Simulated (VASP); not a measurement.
Given:

```yaml
crystal:
  lattice:
    - [4.18332, 0.00000, 0.00000]
    - [0.00000, 4.18332, 0.00000]
    - [0.00000, 0.00000, 2.67344]
  atoms:
    - { symbol: Si, position: [0.00000, 0.00000, 0.00000] }
    - { symbol: Si, position: [0.50000, 0.50000, 0.50000] }
    - { symbol: O, position: [0.30602, 0.30602, 0.00000] }
    - { symbol: O, position: [0.80602, 0.19398, 0.50000] }
    - { symbol: O, position: [0.19398, 0.80602, 0.50000] }
    - { symbol: O, position: [0.69398, 0.69398, 0.00000] }
```

Computed with r2SCAN meta-GGA, VASP's PBE PAW potentials (set 64) (plane waves; VASP). Run with 600 eV cut-off, 8×8×12 Γ-centred mesh, Gaussian smearing of 0.050 eV, potentials Si O.

Each row applies one change to this cell, which was relaxed at other settings and keeps the small stress of the first row; at a fixed cut-off the stress holds a Pulay part, so it need not integrate to ΔE exactly. Stress is in GPa, positive when the cell is compressed; gaps are those on the k-mesh, and 0.00 means metallic.

```csv
change,ΔE (meV/atom),σxx,σyy,σzz,"largest shear component, with its sign (GPa)",largest force (eV/Å),gap (eV)
none,0.0,-0.39,-0.39,-0.59,0.00,0.013,6.48
uniaxial strain of +0.5 % along z with the ions relaxed,0.4,-1.41,-1.41,-4.35,0.00,0.001,6.37
uniaxial strain of -0.5 % along z with the ions relaxed,0.5,0.52,0.52,3.30,0.00,0.002,6.59
uniaxial strain of +1.0 % along z with the ions relaxed,1.8,-2.35,-2.35,-7.98,0.00,0.002,6.25
uniaxial strain of -1.0 % along z with the ions relaxed,2.0,1.51,1.51,7.33,0.00,0.001,6.71
uniaxial strain of +1.5 % along z with the ions relaxed,4.0,-3.28,-3.28,-11.48,0.00,0.000,6.14
uniaxial strain of -1.5 % along z with the ions relaxed,(withheld),(withheld),(withheld),(withheld),(withheld),(withheld),(withheld)
uniaxial strain of +2.0 % along z with the ions relaxed,7.0,-4.19,-4.19,-14.84,0.00,0.000,6.03
uniaxial strain of -2.0 % along z with the ions relaxed,(withheld),(withheld),(withheld),(withheld),(withheld),(withheld),(withheld)
uniaxial strain of +2.5 % along z with the ions relaxed,10.9,-5.08,-5.08,-18.09,0.00,0.000,5.92
uniaxial strain of -2.5 % along z with the ions relaxed,12.5,4.56,4.56,20.30,0.00,0.001,7.04
uniaxial strain of +3.0 % along z with the ions relaxed,15.5,-5.96,-5.96,-21.21,0.00,0.000,5.81
uniaxial strain of -3.0 % along z with the ions relaxed,18.2,5.61,5.61,24.92,0.00,0.001,7.15
```

Problem. Complete the blanks.

Solution. 
- uniaxial strain of -2.0 % along z with the ions relaxed, ΔE (meV/atom): 7.9
- uniaxial strain of -2.0 % along z with the ions relaxed, σxx: 3.53
- uniaxial strain of -2.0 % along z with the ions relaxed, σyy: 3.53
- uniaxial strain of -2.0 % along z with the ions relaxed, σzz: 15.83
- uniaxial strain of -2.0 % along z with the ions relaxed, largest shear component, with its sign (GPa): 0.00
- uniaxial strain of -2.0 % along z with the ions relaxed, largest force (eV/Å): 0.001
- uniaxial strain of -2.0 % along z with the ions relaxed, gap (eV): 6.93
- uniaxial strain of -1.5 % along z with the ions relaxed, ΔE (meV/atom): 4.4
- uniaxial strain of -1.5 % along z with the ions relaxed, σxx: 2.51
- uniaxial strain of -1.5 % along z with the ions relaxed, σyy: 2.51
- uniaxial strain of -1.5 % along z with the ions relaxed, σzz: 11.51
- uniaxial strain of -1.5 % along z with the ions relaxed, largest shear component, with its sign (GPa): 0.00
- uniaxial strain of -1.5 % along z with the ions relaxed, largest force (eV/Å): 0.001
- uniaxial strain of -1.5 % along z with the ions relaxed, gap (eV): 6.82

Failed runs are left out, and for metals the shear rows, which the mesh's noise covers.

The compound is SiO2 in the rutile structure, stishovite, a high-pressure form.
